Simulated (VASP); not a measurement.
# Driving VASP from ASE on ScB2, part 2 of 3

Do ASE scripts that read ScB2 from different structure formats give one answer, and do several routes find one equilibrium volume? All runs use r2SCAN. Left out of this account: 1 further run (self-consistent run: a reference on another mesh). The start is a cell from a database of measured crystal structures.

VASP 6.6.1; r2SCAN; plane waves and PAW (Sc_sv, B).

So far. Step 2 (Self-consistent run (r2SCAN, through ASE)): The pressure is 0.21 GPa and the largest force 0.000 eV/Å. Step 3 (Total energy, forces and stress (r2SCAN, through ASE)): The energy lies -2.78 meV an atom from the first script, on another mesh.

## 4. Relaxing cell and atoms (r2SCAN, through ASE)

The start need not lie at this functional's minimum. ISIF = 3 frees volume, shape and positions, and EDIFFG sets the threshold on forces and stress at which the search stops.

Input file run.py:

```python
import numpy as np
from ase.calculators.vasp import Vasp
from ase.io import read

atoms = read('ScB2.cif')

calc = Vasp(
    xc='r2scan',
    pp='PBE',
    prec='Accurate',
    encut=420,
    ediff=1e-06,
    nelm=100,
    ismear=-1,
    sigma=0.05,
    lreal=False,
    algo='Normal',
    lasph=True,
    nbands=14,
    lorbit=11,
    lwave=False,
    lcharg=False,
    kpar=4,
    ibrion=2,
    nsw=60,
    isif=3,
    ediffg=-0.01,
    pp_version='64',
    setups={'Sc': '_sv', 'B': ''},
    kpts=(11, 11, 9),
    gamma=True,
    txt='vasp.out',
)
atoms.calc = calc

print("energy (eV):", round(atoms.get_potential_energy(), 6))
print("Fermi level (eV):", round(calc.get_fermi_level(), 4))
print("forces (eV/A):")
print(np.round(atoms.get_forces(), 4))
print("stress (GPa, Voigt, tension positive):", np.round(atoms.get_stress() * 160.21766, 3))
print("cell (A, degrees):", np.round(atoms.cell.cellpar(), 4))
print("volume (A^3):", round(atoms.get_volume(), 4))
print("positions:")
print(np.round(atoms.get_scaled_positions(), 5))
```

Input file ScB2.cif:

```cif
data_ScB2
_cell_length_a 3.15000000
_cell_length_b 3.15000000
_cell_length_c 3.52000000
_cell_angle_alpha 90.00000000
_cell_angle_beta 90.00000000
_cell_angle_gamma 120.00000000
_space_group_name_H-M_alt 'P1'
_space_group_name_Hall 'P 1'
_space_group_IT_number 1
loop_
_space_group_symop_operation_xyz
'x,y,z'
loop_
_atom_site_label
_atom_site_type_symbol
_atom_site_symmetry_multiplicity
_atom_site_Wyckoff_symbol
_atom_site_fract_x
_atom_site_fract_y
_atom_site_fract_z
_atom_site_occupancy
Sc1 Sc 1 a 0.0000000000 0.0000000000 0.0000000000 1
B1 B 1 a 0.3333333333 0.6666666667 0.5000000000 1
B2 B 1 a 0.6666666667 0.3333333333 0.5000000000 1
```

PAW data sets: Sc_sv and B (PBE family, release 64).

Started as:

```bash
> export ASE_VASP_COMMAND="mpirun -np 4 vasp_std"
> python run.py
```

What it wrote:

```text
energy (eV): -28.743892
Fermi level (eV): 6.1514
forces (eV/A):
[[ 0. -0.  0.]
 [ 0. -0.  0.]
 [-0.  0. -0.]]
stress (GPa, Voigt, tension positive): [ 0.004  0.004 -0.001 -0.    -0.    -0.   ]
cell (A, degrees): [  3.146   3.146   3.535  90.     90.    120.   ]
volume (A^3): 30.2996
positions:
[[0.      0.      0.     ]
 [0.33333 0.66667 0.5    ]
 [0.66667 0.33333 0.5    ]]
```

Elapsed: 50 s, on 4 MPI ranks of AMD EPYC 7R13 (Zen 3), shared host; peak memory 0.53 GiB.

ASE turned this into the INCAR:

```
ENCUT = 420.000000
SIGMA = 0.050000
EDIFF = 1.00e-06
EDIFFG = -1.00e-02
ALGO = Normal
METAGGA = R2SCAN
PREC = Accurate
IBRION = 2
ISIF = 3
ISMEAR = -1
KPAR = 4
LORBIT = 11
NBANDS = 14
NELM = 100
NSW = 60
LASPH = .TRUE.
LCHARG = .FALSE.
LWAVE = .FALSE.
LREAL = .FALSE.
```

The KPOINTS that ASE wrote:

```
KPOINTS created by Atomic Simulation Environment
0
Gamma
11 11 9
0 0 0
```

VASP's own log, vasp.out:

```text
[... set-up lines as in an earlier step ...]
 entering main loop
       N       E                     dE             d eps       ncg     rms          rms(c)
DAV:   1     0.897352516482E+02    0.89735E+02   -0.68051E+03  2280   0.107E+03
DAV:   2    -0.293696673555E+02   -0.11910E+03   -0.11444E+03  2276   0.349E+02
[... 1 cycle as in an earlier step ...]
DAV:   4    -0.352295091400E+02   -0.97746E-01   -0.97659E-01  2906   0.810E+00
DAV:   5    -0.352311362009E+02   -0.16271E-02   -0.16266E-02  3202   0.893E-01    0.132E+01
DAV:   6    -0.288027307247E+02    0.64284E+01   -0.83809E+00  3694   0.413E+01    0.417E+00
[... 1 cycle as in an earlier step ...]
DAV:   8    -0.287471653765E+02   -0.80467E-02   -0.10405E-01  3624   0.530E+00    0.128E+00
DAV:   9    -0.287484664623E+02   -0.13011E-02   -0.35499E-02  3656   0.224E+00    0.212E-01
DAV:  10    -0.287465481531E+02    0.19183E-02   -0.50675E-03  3664   0.831E-01    0.593E-02
[... 1 cycle as in an earlier step ...]
DAV:  12    -0.287465863966E+02    0.19104E-04   -0.64068E-05  3560   0.942E-02    0.901E-03
DAV:  13    -0.287465873830E+02   -0.98632E-06   -0.14713E-06  2058   0.122E-02
   1 F= -.28746587E+02 E0= -.28743159E+02  d E =-.287466E+02
 curvature:   0.00 expect dE= 0.000E+00 dE for cont linesearch  0.000E+00
 trial: gam= 0.00000 g(F)=  0.103E-48 g(S)=  0.162E-02 ort = 0.000E+00 (trialstep = 0.100E+01)
 search vector abs. value=  0.162E-02
 bond charge predicted
       N       E                     dE             d eps       ncg     rms          rms(c)
DAV:   1    -0.287484235442E+02   -0.18371E-02   -0.11771E-01  2732   0.675E+00    0.297E-01
DAV:   2    -0.287476540707E+02    0.76947E-03   -0.30082E-03  3010   0.717E-01    0.157E-01
DAV:   3    -0.287473175298E+02    0.33654E-03   -0.50630E-04  3602   0.374E-01    0.276E-02
DAV:   4    -0.287473168646E+02    0.66526E-06   -0.15926E-05  2994   0.590E-02    0.796E-03
DAV:   5    -0.287473166511E+02    0.21350E-06   -0.91181E-07  1560   0.167E-02
   2 F= -.28747317E+02 E0= -.28743884E+02  d E =-.729268E-03
 trial-energy change:   -0.000729  1 .order   -0.000722   -0.001618    0.000174
 step:   0.9052(harm=  0.9031)  dis= 0.00000  next Energy=   -28.747325 (dE=-0.737E-03)
 bond charge predicted
       N       E                     dE             d eps       ncg     rms          rms(c)
DAV:   1    -0.287473336278E+02   -0.16763E-04   -0.10478E-03  2708   0.636E-01    0.275E-02
DAV:   2    -0.287473270667E+02    0.65610E-05   -0.28300E-05  2938   0.685E-02    0.148E-02
DAV:   3    -0.287473233267E+02    0.37400E-05   -0.45916E-06  3396   0.359E-02    0.269E-03
DAV:   4    -0.287473235520E+02   -0.22526E-06   -0.14030E-07  1210   0.631E-03
   3 F= -.28747324E+02 E0= -.28743892E+02  d E =-.736169E-03
 curvature:  -0.45 expect dE=-0.908E-08 dE for cont linesearch -0.226E-08
 trial: gam=-0.00175 g(F)=  0.719E-48 g(S)=  0.201E-07 ort = 0.285E-05 (trialstep = 0.981E+00)
 search vector abs. value=  0.152E-07
 reached required accuracy - stopping structural energy minimisation
```

From OUTCAR (step 4):

```text
The static configuration has the point symmetry D_6h.

 Found     80 irreducible k-points:

   NELECT =      17.0000    total number of electrons

 E-fermi :   6.1514

 k-point     1 :       0.0000    0.0000    0.0000
  band No.  band energies     occupation
    ...
      5      -6.3882      2.00000
      6       4.2082      2.00000
      7       5.1494      2.00000
      8       5.1495      2.00000
      9       5.7584      1.99923
     10      10.3535      0.00000
     11      10.3535      0.00000
     12      11.1552      0.00000
     13      11.1552      0.00000
     14      12.8979      0.00000

 k-point     2 :       0.0909   -0.0000    0.0000
  band No.  band energies     occupation
    ...
      5      -6.2288      2.00000
      6       4.1639      2.00000
      7       4.5838      2.00000
      8       5.0613      2.00000
      9       5.8744      1.99217
     10      10.2915      0.00000
     11      10.5119      0.00000
     12      10.6058      0.00000
     13      10.8012      0.00000
     14      13.2534      0.00000

  Total       -0.0007847     -0.0007847      0.0001381      0.0000000      0.0000000      0.0000000
  in kB       -0.0414935     -0.0414935      0.0073009      0.0000000      0.0000000      0.0000000
  external PRESSURE =      -0.0252287 kB  Pullay stress =       0.0000000 kB

  energy-cutoff  :      420.00
  volume of cell :       30.30
      direct lattice vectors                 reciprocal lattice vectors
     3.146006772  0.000000000  0.000000000     0.317863270  0.183518444 -0.000000000
    -1.573003386  2.724521785  0.000000000     0.000000000  0.367036889 -0.000000000
     0.000000000  0.000000000  3.534974828     0.000000000 -0.000000000  0.282887446

 POSITION                                       TOTAL-FORCE (eV/Angst)
 -----------------------------------------------------------------------------------
      0.00000      0.00000      0.00000         0.000000     -0.000000      0.000000
     -0.00000      1.81635      1.76749         0.000000     -0.000000      0.000000
      1.57300      0.90817      1.76749        -0.000000      0.000000     -0.000000
 -----------------------------------------------------------------------------------
    total drift:                               -0.000000      0.000000      0.000000

  FREE ENERGIE OF THE ION-ELECTRON SYSTEM (eV)
  ---------------------------------------------------
  free  energy   TOTEN  =       -28.7473235520 eV

  energy  without entropy=      -28.7404603812  energy(sigma->0) =      -28.74389197

 reached required accuracy - stopping structural energy minimisation

 total charge
# of ion       s       p       d       tot
------------------------------------------
    1        2.194   6.234   1.187   9.614
    2        0.689   1.231   0.000   1.920
    3        0.689   1.231   0.000   1.920
--------------------------------------------------
tot          3.571   8.696   1.187  13.453

[... 6 parts as in an earlier step ...]

[... 6 further parts left out ...]
```

CONTCAR:

```
Sc B
   1.00000000000000
     3.1460067721195335    0.0000000000000000    0.0000000000000000
    -1.5730033860597661    2.7245217851333980    0.0000000000000000
     0.0000000000000000    0.0000000000000000    3.5349748275141777
  Sc              B
     1     2
Direct
     0.0000000000000000    0.0000000000000000    0.0000000000000000
     0.3333333332999970    0.6666666667000030    0.5000000000000000
     0.6666666667000030    0.3333333332999970    0.5000000000000000
```

The run keeps the 24 symmetry operations of its start, so it cannot find a distortion of lower symmetry.

Relaxation path:

```
step  energy less that of the first step (eV)  largest force (eV/Å)  pressure (GPa)  volume (Å³)
   1                                   0.0000                0.0000            0.21        30.25
   2                                  -0.0007                0.0000           -0.03        30.30
   3                                  -0.0007                0.0000            0.00        30.30
```

```
conventional cell, symmetrised  before  after  change
                         a (Å)   3.150  3.146  -0.1 %
                         b (Å)   3.150  3.146  -0.1 %
                         c (Å)   3.520  3.535  +0.4 %
              volume (Å³/atom)   10.08  10.10  +0.2 %
```

Final coordinates:

```xyz
3
Lattice="3.1460 0.0000 0.0000 -1.5730 2.7245 0.0000 0.0000 0.0000 3.5350" Properties=species:S:1:pos:R:3 pbc="T T T"
Sc    0.0000    0.0000    0.0000
B     0.0000    1.8163    1.7675
B     1.5730    0.9082    1.7675
```

Numbers from this step:

```yaml
irreducible_k_points: 80
energy_at_zero_smearing: -28.74 eV
fermi_energy: 6.151 eV
pressure: -0.002523 GPa
scf_cycles_over_all_ionic_steps: 22
```

It ends with forces that vanish by symmetry and a pressure of 0.00 GPa.

## 5. Energy against volume, from ASE (r2SCAN)

An ASE loop scales the volume and fits the energies, which gives the bulk modulus from energies alone.

Input file run.py:

```python
import numpy as np
from ase.calculators.vasp import Vasp
from ase.io import read
from ase.eos import EquationOfState
from ase.units import GPa

atoms = read('ScB2.cif')

calc = Vasp(
    xc='r2scan',
    pp='PBE',
    prec='Accurate',
    encut=420,
    ediff=1e-06,
    nelm=100,
    ismear=-1,
    sigma=0.05,
    lreal=False,
    algo='Normal',
    lasph=True,
    nbands=14,
    lorbit=11,
    lwave=False,
    lcharg=False,
    kpar=4,
    isif=2,
    pp_version='64',
    setups={'Sc': '_sv', 'B': ''},
    kpts=(11, 11, 9),
    gamma=True,
    txt='vasp.out',
)
atoms.calc = calc

cell, volumes, energies = atoms.get_cell(), [], []
for x in [0.94, 0.96, 0.98, 1.0, 1.02, 1.04, 1.06]:
    atoms.set_cell(cell * x ** (1 / 3), scale_atoms=True)
    volumes.append(atoms.get_volume())
    energies.append(atoms.get_potential_energy())
    print(f"{x:.2f}  V = {volumes[-1]:.4f} A^3  E = {energies[-1]:.6f} eV")
v0, e0, b0 = EquationOfState(volumes, energies, eos="birchmurnaghan").fit()
print(f"V0 = {v0:.4f} A^3  E0 = {e0:.6f} eV  B0 = {b0 / GPa:.2f} GPa")
```

ScB2.cif is that of step 4.

What it wrote:

```text
0.94  V = 28.4330 A^3  E = -28.664779 eV
0.96  V = 29.0379 A^3  E = -28.708504 eV
0.98  V = 29.6429 A^3  E = -28.734069 eV
1.00  V = 30.2478 A^3  E = -28.743159 eV
1.02  V = 30.8528 A^3  E = -28.737248 eV
1.04  V = 31.4578 A^3  E = -28.717727 eV
1.06  V = 32.0627 A^3  E = -28.685775 eV
V0 = 30.3028 A^3  E0 = -28.743219 eV  B0 = 196.99 GPa
```

It took 3.2 min on 4 MPI ranks; peak memory 0.52 GiB.

The INCAR that ASE wrote:

```
ENCUT = 420.000000
SIGMA = 0.050000
EDIFF = 1.00e-06
ALGO = Normal
METAGGA = R2SCAN
PREC = Accurate
ISIF = 2
ISMEAR = -1
KPAR = 4
LORBIT = 11
NBANDS = 14
NELM = 100
LASPH = .TRUE.
LCHARG = .FALSE.
LWAVE = .FALSE.
LREAL = .FALSE.
```

ASE turned this into the KPOINTS:

```
KPOINTS created by Atomic Simulation Environment
0
Gamma
11 11 9
0 0 0
```

vasp.out (the last of its runs):

```text
[banner, memory and clock lines left out]
running    4 mpi-ranks, on    1 nodes
 distrk:  each k-point on    1 cores,    4 groups
 distr:  one band on    1 cores,    1 groups

 POSCAR found type information on POSCAR ScB
 POSCAR found :  2 types and       3 ions
 [... a notice as in an earlier step ...]

 LDA part: xc-table for (None), standard interpolation
 POSCAR, INCAR and KPOINTS ok, starting setup
 FFT: planning ... GRIDC
 FFT: planning ... GRID_SOFT
 FFT: planning ... GRID
 WAVECAR not read
 WARNING: random wavefunctions but no delay for mixing, default for NELMDL
 entering main loop
       N       E                     dE             d eps       ncg     rms          rms(c)
DAV:   1     0.867233489452E+02    0.86723E+02   -0.67059E+03  2296   0.104E+03
DAV:   2    -0.297100953819E+02   -0.11643E+03   -0.11208E+03  2298   0.345E+02
DAV:   3    -0.349957869503E+02   -0.52857E+01   -0.50549E+01  3604   0.705E+01
DAV:   4    -0.350768405388E+02   -0.81054E-01   -0.81004E-01  2924   0.765E+00
DAV:   5    -0.350782427557E+02   -0.14022E-02   -0.14015E-02  3212   0.875E-01    0.121E+01
DAV:   6    -0.287381137875E+02    0.63401E+01   -0.83543E+00  3688   0.402E+01    0.367E+00
DAV:   7    -0.286811653279E+02    0.56948E-01   -0.10696E+00  3592   0.951E+00    0.177E+00
DAV:   8    -0.286910289892E+02   -0.98637E-02   -0.11577E-01  3636   0.544E+00    0.115E+00
DAV:   9    -0.286913819051E+02   -0.35292E-03   -0.44045E-02  3670   0.248E+00    0.224E-01
DAV:  10    -0.286892751912E+02    0.21067E-02   -0.57506E-03  3714   0.878E-01    0.565E-02
DAV:  11    -0.286893360921E+02   -0.60901E-04   -0.21502E-04  3664   0.140E-01    0.214E-02
DAV:  12    -0.286893134517E+02    0.22640E-04   -0.79979E-05  3612   0.103E-01    0.854E-03
DAV:  13    -0.286893144697E+02   -0.10180E-05   -0.18486E-06  2292   0.140E-02    0.114E-03
DAV:  14    -0.286893146445E+02   -0.17488E-06   -0.12770E-07  1204   0.555E-03
   1 F= -.28689315E+02 E0= -.28685775E+02  d E =-.707941E-02
```

Parts of OUTCAR (step 5):

```text
   ENCUT  =  420.0 eV  30.87 Ry    5.56 a.u.   5.37  5.37  6.00*2*pi/ulx,y,z

   NELECT =      17.0000    total number of electrons

 E-fermi :   5.7742

 k-point     1 :       0.0000    0.0000    0.0000
  band No.  band energies     occupation
    ...
      5      -6.5245      2.00000
      6       3.8496      2.00000
      7       4.7511      2.00000
      8       4.7511      2.00000
      9       5.4149      1.99849
     10       9.7013      0.00000
     11       9.7013      0.00000
     12      10.4899      0.00000
     13      10.4899      0.00000
     14      12.1649      0.00000

  Total       -2.2723150     -2.2723150     -1.5306493     -0.0000000      0.0000000     -0.0000000
  in kB     -113.5478351   -113.5478351    -76.4867163     -0.0000000      0.0000000     -0.0000000
  external PRESSURE =    -101.1941288 kB  Pullay stress =       0.0000000 kB

 POSITION                                       TOTAL-FORCE (eV/Angst)
 -----------------------------------------------------------------------------------
      0.00000      0.00000      0.00000         0.000000      0.000000      0.000000
     -0.00000      1.85432      1.79452         0.000000      0.000000     -0.000000
      1.60589      0.92716      1.79452        -0.000000     -0.000000      0.000000
 -----------------------------------------------------------------------------------
    total drift:                               -0.000000      0.000000      0.000000

  FREE ENERGIE OF THE ION-ELECTRON SYSTEM (eV)
  ---------------------------------------------------
  free  energy   TOTEN  =       -28.6893146445 eV

  energy  without entropy=      -28.6822352388  energy(sigma->0) =      -28.68577494

[... 3 parts as in an earlier step ...]

[... 13 further parts left out ...]
```

This step gave:

```yaml
bulk_modulus: 197.0 GPa
equilibrium_volume_of_the_fit: 10.10 Å³/atom
```

The fitted volume lies +0.01 % from the relaxed one.

[end of part 2 of 3]

[Lines on the potential files, build, host, timing and source positions are cut from VASP's logs without a mark.]

[Logs are printed without paths, hosts, clocks, repeated set-up lines and the standing remarks that a program may print on its own settings, such as how far it seeks lower states.]

[Hosts, paths, dates, database ids (printed as entryN), source tags and the programs' standing remarks are cut or masked in the printed files.]

[A measured line is paired with the nearest computed mode of its activity, which favours agreement.]

[In band tables of VASP the shares of atoms and orbitals are scaled to a sum of 1 inside the atoms' spheres.]
